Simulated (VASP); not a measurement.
Computed with PBE GGA, VASP's PBE PAW potentials (set 64) (plane waves; VASP).

VASP input:

### POSCAR
```
La36O53
1.0
 11.8208521095   0.0000000000   0.0000000000
 -5.9104260547  10.2371572038   0.0000000000
  0.0000000000   0.0000000000  12.3173448209
La O
36 53
Cartesian
  1.9702831135   1.1349978164   4.6322590974
  0.0070938772   2.2933949948   1.5389131996
  1.9704354920   1.1300321717  10.7999295660
 -0.0031511626   2.2647487581   7.6864819893
 -0.0610557100   4.5152497387   4.6830699678
 -1.9509120053   5.6818479672   1.5377507404
 -0.0119472779   4.5438535967  10.7602914980
 -1.9819554242   5.6895409236   7.6857799795
 -1.9708637171   7.9611852455   4.6312966053
 -3.9411433316   9.0980853080   1.5241982676
 -1.9757431095   7.9658881157  10.7996474877
 -3.9385001867   9.0994757473   7.6733401830
  5.9070049961   1.1345656057   4.6324990024
  3.9334150625   2.2928598843   1.5390378881
  5.9001912655   1.1322571349  10.8131245746
  3.9428075032   2.2649117275   7.6860224107
  4.0028765285   4.5129382674   4.6845382359
  1.9718257223   5.6843086716   1.3595918446
  3.9526643443   4.5434736886  10.7608928049
  1.9712296925   5.6857511956   7.6605691264
  1.9684347661   8.0311193080   4.6838011697
  0.0138963680   9.0832883285   1.5379455158
  1.9686546872   7.9733780212  10.7601697534
 -0.0076665483   9.1089631904   7.6856297522
  9.8558064739   1.1339509954   4.6325498582
  7.8807988590   2.2732345691   1.5366415056
  9.8606752376   1.1311443570  10.8133423711
  7.8804453783   2.2741775453   7.7086163319
  7.8807593106   4.5529263059   4.6320894531
  5.8897368259   5.6821578726   1.5386201528
  7.8804422511   4.5593710826  10.8134726492
  5.9220342911   5.6916938009   7.6863603285
  5.9097296429   7.9627043547   4.6320382955
  3.9245489713   9.0826721192   1.5385190569
  5.9181550403   7.9668105030  10.7998959975
  3.9482358672   9.1061214733   7.6867675596
  1.9698301940   1.1405965894   2.1832102595
 -0.0022372115   2.2681526262   3.9789927060
 -5.9088822420  10.2366747593  12.3105482406
  1.9699311116   1.1469009082   8.3271625437
 -0.0040662041   2.2642951578  10.1290687775
  5.9075679182  10.2370580221   6.1635830673
  0.0785313056   4.5953949969   2.2717421916
 -1.9782629978   5.6869238497   3.9770546531
 -1.9336372970   3.4330192907   0.0239080119
 -0.0070597882   4.5459895631   8.3278620987
 -1.9822987041   5.6884893321  10.1289653623
 -1.9156333454   3.4454325717   6.1185298523
 -1.9661238805   7.9587040616   2.1807974370
 -3.9404844137   9.0980829145   3.9773655798
 -3.9402935554   6.8263155737  12.3130842021
 -1.9611077072   7.9572318776   8.3281458435
 -3.9387761954   9.1004352147  10.1282768104
 -3.9386812662   6.8220435292   6.1683240725
  5.9088226732   1.1357133364   2.1800796782
  3.9430006801   2.2667643161   3.9795012978
 -1.9704166814  10.2371557962  12.3112170034
  5.9242862799   1.1466539245   8.3282703460
  3.9438854478   2.2643785436  10.1281913871
 -1.9678304711  10.2358737059   6.1665816412
  3.8618104624   4.5931142075   2.2762153856
  1.9729324667   3.4234264520   0.0123214711
  3.9491035715   4.5458908595   8.3277660862
  1.9703739083   5.6855152261  10.1389528333
  1.9727939624   3.4843869450   6.0955384776
  1.9686978545   7.8679376750   2.2729147843
 -0.0038520575   9.1045879216   3.9782646044
  0.0097598753   6.8185712063   0.0074067988
  1.9696543766   7.9690035652   8.3270156101
 -0.0065766723   9.1091788187  10.1279674874
  0.0614027307   6.7865774847   6.0880262657
  9.8534917555   1.1354493498   2.1794182762
  7.8817900114   2.2734543363   3.9910834757
  1.9693417121  10.1902864563   0.0266463744
  9.8369224269   1.1451050160   8.3283254723
  7.8806844095   2.2735053501  10.1616291624
  1.9671934401  10.1740616719   6.1193085426
  7.8797571399   4.5498395757   2.1789769494
  5.9183983466   5.6879450266   3.9784758986
  5.8723928248   3.4323573213   0.0232112542
  7.8799908996   4.5318234259   8.3292729976
  5.9226521245   5.6900411633  10.1296435356
  5.8589574849   3.4420781153   6.1172388074
  5.9048037295   7.9589474593   2.1813491653
  3.9422916985   9.1046043123   3.9782662389
  3.9297361539   6.8143609553   0.0121203745
  5.9041410112   7.9588883581   8.3294104172
  3.9466646827   9.1069957173  10.1302870306
  3.8840694532   6.7903646258   6.0968050911
```

### KPOINTS
```
Regular mesh
0
Gamma
1 1 1
```

INCAR:
```
SYSTEM=La36O53
ISYM=0
ISPIN=2   # spin-polarised
LMAXMIX=6
LASPH=.TRUE.   # aspherical one-centre terms
LWAVE=.TRUE.
NELM=100
SIGMA=0.05
GGA=PE   # PBE
LORBIT=11
NUPDOWN=1
NELECT=713.0
NELMIN=4
LHYPERFINE=.TRUE.
LCHARG=.FALSE.
PREC=Normal
EDIFF=1E-6
ISMEAR=0   # Gaussian
ALGO=Fast
LREAL=Auto
ENCUT=400   # plane-wave cut-off (eV)
```

POTCAR, in this order: La O (PBE.64 set). Program: vasp_gam. Read from the step before: WAVECAR. The INCAR's line for the spin-polarised start is left out here.

Output

File OUTCAR:
```
 ion  position               nearest neighbor table
   1  0.222  0.111  0.376-  56 2.37  50 2.37  38 2.37  37 2.45  42 2.74  60 2.75  65 2.77
   2  0.113  0.224  0.125-  37 2.37  72 2.38  43 2.42  38 2.44  45 2.71  62 2.73  39 2.77
   3  0.222  0.110  0.877-  53 2.36  59 2.37  41 2.37  40 2.47  39 2.73  57 2.73  62 2.76
   4  0.110  0.221  0.624-  40 2.36  75 2.36  46 2.37  41 2.44  42 2.73  48 2.74  65 2.81
   5  0.215  0.441  0.380-  44 2.36  38 2.36  43 2.42  48 2.58  71 2.67  65 2.68
   6  0.112  0.555  0.125-  49 2.37  78 2.38  43 2.42  44 2.44  45 2.71  68 2.73  51 2.77
   7  0.221  0.444  0.874-  47 2.36  41 2.37  64 2.37  46 2.43  45 2.73  68 2.76  62 2.77
   8  0.110  0.556  0.624-  52 2.36  81 2.36  46 2.37  47 2.44  54 2.72  48 2.74  71 2.82
   9  0.222  0.778  0.376-  50 2.37  44 2.37  67 2.37  49 2.45  60 2.74  54 2.74  71 2.76
  10  0.111  0.889  0.124-  84 2.37  49 2.37  37 2.37  50 2.45  51 2.74  39 2.74  57 2.74
  11  0.222  0.778  0.877-  53 2.36  70 2.37  47 2.37  52 2.47  57 2.73  51 2.73  68 2.75
  12  0.111  0.889  0.623-  52 2.38  87 2.38  40 2.38  53 2.45  60 2.73  54 2.73  42 2.73
  13  0.555  0.111  0.376-  56 2.36  67 2.36  73 2.37  55 2.45  60 2.74  77 2.74  83 2.74
  14  0.445  0.224  0.125-  37 2.37  55 2.38  61 2.42  56 2.44  80 2.71  62 2.73  57 2.76
  15  0.554  0.111  0.878-  59 2.36  70 2.36  76 2.38  58 2.49  57 2.71  80 2.76  74 2.77
  16  0.444  0.221  0.624-  40 2.36  58 2.36  63 2.37  59 2.44  60 2.73  83 2.74  65 2.81
  17  0.559  0.441  0.380-  56 2.35  79 2.36  61 2.41  83 2.58  65 2.68  89 2.68
  18  0.444  0.555  0.110-  43 2.37  66 2.37  61 2.37  86 2.63  62 2.63  68 2.64
  19  0.556  0.444  0.874-  82 2.37  59 2.37  64 2.37  63 2.43  80 2.72  86 2.76  62 2.76
  20  0.444  0.555  0.622-  63 2.38  69 2.38  46 2.38  64 2.48  65 2.70  89 2.71  71 2.71
  21  0.559  0.785  0.380-  67 2.35  85 2.36  66 2.42  77 2.58  71 2.68  89 2.68
  22  0.445  0.887  0.125-  49 2.37  55 2.38  66 2.42  67 2.44  74 2.71  68 2.73  57 2.77
  23  0.556  0.779  0.874-  70 2.36  88 2.37  64 2.37  69 2.43  74 2.72  68 2.76  86 2.77
  24  0.444  0.890  0.624-  52 2.36  58 2.36  69 2.37  70 2.44  60 2.72  77 2.74  71 2.82
  25  0.889  0.111  0.376-  85 2.36  38 2.36  73 2.37  72 2.45  42 2.74  48 2.75  77 2.75
  26  0.778  0.222  0.125-  78 2.37  55 2.37  72 2.37  73 2.45  45 2.77  74 2.77  80 2.77
  27  0.889  0.110  0.878-  41 2.36  88 2.36  76 2.38  75 2.49  39 2.71  45 2.76  74 2.77
  28  0.778  0.222  0.626-  58 2.34  81 2.34  75 2.34  76 2.45  83 2.83
  29  0.889  0.445  0.376-  44 2.36  79 2.36  73 2.37  78 2.45  54 2.74  83 2.74  48 2.74
  30  0.776  0.555  0.125-  84 2.37  78 2.38  61 2.42  79 2.44  80 2.71  86 2.73  51 2.77
  31  0.889  0.445  0.878-  47 2.36  82 2.36  76 2.38  81 2.48  51 2.72  45 2.76  80 2.76
  32  0.779  0.556  0.624-  87 2.36  81 2.36  63 2.37  82 2.44  54 2.72  83 2.74  89 2.81
  33  0.889  0.778  0.376-  50 2.37  79 2.37  85 2.37  84 2.45  42 2.74  54 2.75  89 2.76
  34  0.776  0.887  0.125-  84 2.37  72 2.38  66 2.42  85 2.44  74 2.71  86 2.73  39 2.77
  35  0.890  0.778  0.877-  53 2.36  82 2.37  88 2.37  87 2.47  39 2.73  51 2.73  86 2.76
  36  0.779  0.890  0.624-  87 2.36  75 2.36  69 2.37  88 2.44  42 2.73  77 2.74  89 2.81
  37  0.222  0.111  0.177-   2 2.37  14 2.37  10 2.37   1 2.45
  38  0.111  0.222  0.323-   5 2.36  25 2.36   1 2.37   2 2.44
  39  0.000  1.000  0.999-  27 2.71  35 2.73   3 2.73  10 2.74   2 2.77  34 2.77
  40  0.223  0.112  0.676-   4 2.36  16 2.36  12 2.38   3 2.47
  41  0.110  0.221  0.822-  27 2.36   7 2.37   3 2.37   4 2.44
  42  1.000  1.000  0.500-  36 2.73   4 2.73  12 2.73  25 2.74  33 2.74   1 2.74
  43  0.231  0.449  0.184-  18 2.37   6 2.42   5 2.42   2 2.42
  44  0.110  0.556  0.323-   5 2.36  29 2.36   9 2.37   6 2.44
  45  0.004  0.335  0.002-   6 2.71   2 2.71   7 2.73  31 2.76  27 2.76  26 2.77
  46  0.221  0.444  0.676-   4 2.37   8 2.37  20 2.38   7 2.43
  47  0.110  0.556  0.822-  31 2.36   7 2.36  11 2.37   8 2.44
  48  0.006  0.337  0.497-   5 2.58   8 2.74   4 2.74  29 2.74  25 2.75
  49  0.222  0.777  0.177-   6 2.37  22 2.37  10 2.37   9 2.45
  50  0.111  0.889  0.323-   9 2.37   1 2.37  33 2.37  10 2.45
  51  0.000  0.667  1.000-  31 2.72  35 2.73  11 2.73  10 2.74   6 2.77  30 2.77
  52  0.223  0.777  0.676-  24 2.36   8 2.36  12 2.38  11 2.47
  53  0.111  0.889  0.822-   3 2.36  11 2.36  35 2.36  12 2.45
  54  0.000  0.666  0.501-   8 2.72  32 2.72  12 2.73  29 2.74   9 2.74  33 2.75
  55  0.555  0.111  0.177-  26 2.37  14 2.38  22 2.38  13 2.45
  56  0.444  0.221  0.323-  17 2.35  13 2.36   1 2.37  14 2.44
  57  0.333  1.000  1.000-  15 2.71   3 2.73  11 2.73  10 2.74  14 2.76  22 2.77
  58  0.557  0.112  0.676-  28 2.34  24 2.36  16 2.36  15 2.49
  59  0.444  0.221  0.822-  15 2.36  19 2.37   3 2.37  16 2.44
  60  0.333  1.000  0.501-  24 2.72  16 2.73  12 2.73  13 2.74   9 2.74   1 2.75
  61  0.551  0.449  0.185-  18 2.37  17 2.41  14 2.42  30 2.42
  62  0.334  0.334  0.001-  18 2.63  14 2.73   2 2.73   3 2.76  19 2.76   7 2.77
  63  0.556  0.444  0.676-  16 2.37  32 2.37  20 2.38  19 2.43
  64  0.444  0.555  0.823-   7 2.37  23 2.37  19 2.37  20 2.48
  65  0.337  0.340  0.495-  17 2.68   5 2.68  20 2.70   1 2.77  16 2.81   4 2.81
  66  0.551  0.769  0.185-  18 2.37  22 2.42  21 2.42  34 2.42
  67  0.444  0.889  0.323-  21 2.35  13 2.36   9 2.37  22 2.44
  68  0.334  0.666  0.001-  18 2.64  22 2.73   6 2.73  11 2.75  23 2.76   7 2.76
  69  0.556  0.778  0.676-  36 2.37  24 2.37  20 2.38  23 2.43
  70  0.444  0.890  0.822-  15 2.36  23 2.36  11 2.37  24 2.44
  71  0.337  0.663  0.494-   5 2.67  21 2.68  20 2.71   9 2.76   8 2.82  24 2.82
  72  0.889  0.111  0.177-  26 2.37   2 2.38  34 2.38  25 2.45
  73  0.778  0.222  0.324-  25 2.37  29 2.37  13 2.37  26 2.45
  74  0.664  0.995  0.002-  22 2.71  34 2.71  23 2.72  15 2.77  27 2.77  26 2.77
...
```

**OSZICAR**
```
       N       E                     dE             d eps       ncg     rms          rms(c)
DAV:   1    -0.751580560557E+03   -0.75158E+03   -0.31888E-04  3048   0.302E-02    0.896E-03
RMM:   2    -0.751580558739E+03    0.18184E-05   -0.44305E-05  2595   0.159E-02    0.551E-03
RMM:   3    -0.751580558929E+03   -0.18965E-06   -0.39319E-05  2942   0.103E-02    0.334E-03
RMM:   4    -0.751580559354E+03   -0.42524E-06   -0.77615E-06  2387   0.571E-03
   1 F= -.75158056E+03 E0= -.75158056E+03  d E =-.264150E-12  mag=     1.0000
```

OUTCAR:
```
------------------------ aborting loop because EDIFF is reached ----------------------------------------
  FORCE on cell =-STRESS in cart. coord.  units (eV):
  Direction    XX          YY          ZZ          XY          YZ          ZX
  --------------------------------------------------------------------------------------
  Total      -43.1755805    -43.4240651    -38.1024115     -0.1843340     -0.0069586      0.0060847
  in kB      -46.4091390    -46.6762334    -40.9560241     -0.1981394     -0.0074797      0.0065404
  external PRESSURE =     -44.6804655 kB  Pullay stress =       0.0000000 kB
  volume of cell :     1490.55
      direct lattice vectors                 reciprocal lattice vectors
    11.820852110  0.000000000  0.000000000     0.084596270  0.048841684  0.000000000
    -5.910426055 10.237157204  0.000000000     0.000000000  0.097683369  0.000000000
     0.000000000  0.000000000 12.317344821     0.000000000  0.000000000  0.081186328
 POSITION                                       TOTAL-FORCE (eV/Angst)
 -----------------------------------------------------------------------------------
      1.97028      1.13500      4.63226        -0.001799     -0.013351     -0.013360
      0.00709      2.29339      1.53891         0.002064     -0.002706     -0.000574
      1.97044      1.13003     10.79993         0.001366     -0.008395     -0.002511
     -0.00315      2.26475      7.68648        -0.002929     -0.007606      0.000691
     -0.06106      4.51525      4.68307        -0.010098     -0.003373     -0.005136
     -1.95091      5.68185      1.53775        -0.001053      0.011524     -0.001484
     -0.01195      4.54385     10.76029        -0.002540     -0.001495      0.014326
     -1.98196      5.68954      7.68578        -0.009192     -0.002550      0.003740
     -1.97086      7.96119      4.63130        -0.006739      0.006927     -0.016174
     -3.94114      9.09809      1.52420         0.004235     -0.003287      0.002442
     -1.97574      7.96589     10.79965        -0.006974      0.002036      0.001383
     -3.93850      9.09948      7.67334        -0.000478      0.000462     -0.007765
      5.90700      1.13457      4.63250         0.001258     -0.005984     -0.002410
      3.93342      2.29286      1.53904        -0.001218     -0.004612     -0.000028
      5.90019      1.13226     10.81312        -0.012910     -0.006538      0.004076
      3.94281      2.26491      7.68602         0.005631     -0.007755      0.001821
      4.00288      4.51294      4.68454         0.009415     -0.002954     -0.004509
      1.97183      5.68431      1.35959        -0.005356      0.005952     -0.004962
      3.95266      4.54347     10.76089         0.003283     -0.003936      0.011345
      1.97123      5.68575      7.66057        -0.000048      0.000016     -0.009550
      1.96843      8.03112      4.68380        -0.000239      0.012464     -0.007738
      0.01390      9.08329      1.53795        -0.008352     -0.002262      0.001860
      1.96865      7.97338     10.76017         0.001427      0.005368      0.014492
     -0.00767      9.10896      7.68563        -0.002393      0.005840      0.002072
      9.85581      1.13395      4.63255        -0.000362      0.000492     -0.005279
      7.88080      2.27323      1.53664        -0.000113      0.000230      0.016575
      9.86068      1.13114     10.81334         0.011652     -0.005476      0.001778
      7.88045      2.27418      7.70862        -0.002122      0.002143     -0.008180
      7.88076      4.55293      4.63209        -0.002957      0.001703     -0.002490
      5.88974      5.68216      1.53862         0.003271      0.008831      0.002645
      7.88044      4.55937     10.81347        -0.000638      0.014661      0.001525
      5.92203      5.69169      7.68636         0.008759     -0.005185      0.001103
      5.90973      7.96270      4.63204         0.012320      0.000861     -0.014531
      3.92455      9.08267      1.53852         0.007200     -0.002162     -0.000839
      5.91816      7.96681     10.79990         0.007807      0.000361      0.002727
      3.94824      9.10612      7.68677         0.002124      0.006898      0.000645
      1.96983      1.14060      2.18321         0.000605      0.006023     -0.001042
     -0.00224      2.26815      3.97899        -0.008553     -0.001001     -0.000851
     -5.90888     10.23667     12.31055        -0.005269      0.002624     -0.009664
      1.96993      1.14690      8.32716        -0.001166      0.001456     -0.006483
     -0.00407      2.26430     10.12907        -0.000241      0.008705     -0.001540
      5.90757     10.23706      6.16358        -0.008474      0.005612      0.001072
      0.07853      4.59539      2.27174         0.003919     -0.000262      0.008091
     -1.97826      5.68692      3.97705        -0.003649     -0.006598     -0.000714
     -1.93364      3.43302      0.02391         0.019257      0.011782      0.009598
     -0.00706      4.54599      8.32786         0.000609      0.000141      0.004193
     -1.98230      5.68849     10.12897         0.009608     -0.002977     -0.002490
     -1.91563      3.44543      6.11853        -0.010776     -0.007963      0.011773
     -1.96612      7.95870      2.18080         0.003772     -0.000166      0.005992
     -3.94048      9.09808      3.97737        -0.000987      0.000692      0.013105
     -3.94029      6.82632     12.31308        -0.000653     -0.006790     -0.012193
     -1.96111      7.95723      8.32815         0.002664     -0.002697     -0.007315
     -3.93878      9.10044     10.12828        -0.001637     -0.003342     -0.024133
     -3.93868      6.82204      6.16832        -0.001430     -0.010764     -0.001988
      5.90882      1.13571      2.18008         0.008635      0.004220     -0.005738
      3.94300      2.26676      3.97950         0.008125     -0.002448      0.000628
     -1.97042     10.23716     12.31122         0.004577      0.002838     -0.008744
      5.92429      1.14665      8.32827         0.002154     -0.001154      0.016867
      3.94389      2.26438     10.12819        -0.001031      0.007424     -0.001641
     -1.96783     10.23587      6.16658         0.006962      0.007327     -0.000720
      3.86181      4.59311      2.27622         0.000234      0.003809     -0.004065
      1.97293      3.42343      0.01232        -0.003314      0.003649     -0.005920
      3.94910      4.54589      8.32777        -0.003310      0.002044      0.003824
      1.97037      5.68552     10.13895         0.000172      0.001887      0.005979
      1.97279      3.48439      6.09554        -0.000469      0.009518     -0.006262
      1.96870      7.86794      2.27291         0.001660     -0.001976      0.008884
     -0.00385      9.10459      3.97826        -0.000006      0.008349     -0.002189
      0.00976      6.81857      0.00741         0.004721     -0.002111     -0.005090
      1.96965      7.96900      8.32702         0.000409     -0.000521      0.004190
     -0.00658      9.10918     10.12797         0.006029     -0.006562     -0.000551
      0.06140      6.78658      6.08803         0.006962     -0.001686      0.001289
      9.85349      1.13545      2.17942        -0.008792      0.001596     -0.004217
      7.88179      2.27345      3.99108         0.000285      0.000121     -0.016200
      1.96934     10.19029      0.02665         0.000801     -0.018061      0.008940
      9.83692      1.14511      8.32833        -0.000891     -0.001885      0.015221
      7.88068      2.27351     10.16163         0.002000     -0.001697      0.016400
      1.96719     10.17406      6.11931         0.003081      0.010612      0.011351
      7.87976      4.54984      2.17898         0.001189     -0.008219     -0.005770
      5.91840      5.68795      3.97848         0.005179     -0.005783      0.001432
      5.87239      3.43236      0.02321        -0.015621      0.010788      0.010428
      7.87999      4.53182      8.32927         0.002404      0.000007      0.013996
      5.92265      5.69004     10.12964        -0.009157     -0.002916     -0.002767
      5.85896      3.44208      6.11724         0.009117     -0.005936      0.009351
      5.90480      7.95895      2.18135        -0.004045      0.000925      0.004949
      3.94229      9.10460      3.97827        -0.001170      0.006636     -0.001284
      3.92974      6.81436      0.01212        -0.004288     -0.000255     -0.005922
      5.90414      7.95889      8.32941        -0.005621     -0.000874     -0.007060
      3.94666      9.10700     10.13029        -0.004282     -0.003152     -0.005674
      3.88407      6.79036      6.09681        -0.013600     -0.008129     -0.007050
 -----------------------------------------------------------------------------------
    total drift:                                0.000318     -0.001765      0.062175
  FREE ENERGIE OF THE ION-ELECTRON SYSTEM (eV)
  ---------------------------------------------------
  free  energy   TOTEN  =      -751.5805593539 eV

  energy  without entropy=     -751.5805593539  energy(sigma->0) =     -751.58055935
...
```
(Selected blocks of OUTCAR.)

At this cut-off the stress carries a Pulay error, which pulls relaxed volumes low. The cell is charged, with a uniform compensating background.  The supercell is sampled at Γ alone, which is coarse: total energies, pressure and levels can be off, energies of defects by several tenths of an eV. The run has a spin-polarised start.

The cell is a supercell of trigonal La2O3 (P-3m1) with one oxygen atom removed: an oxygen vacancy, charge +1.
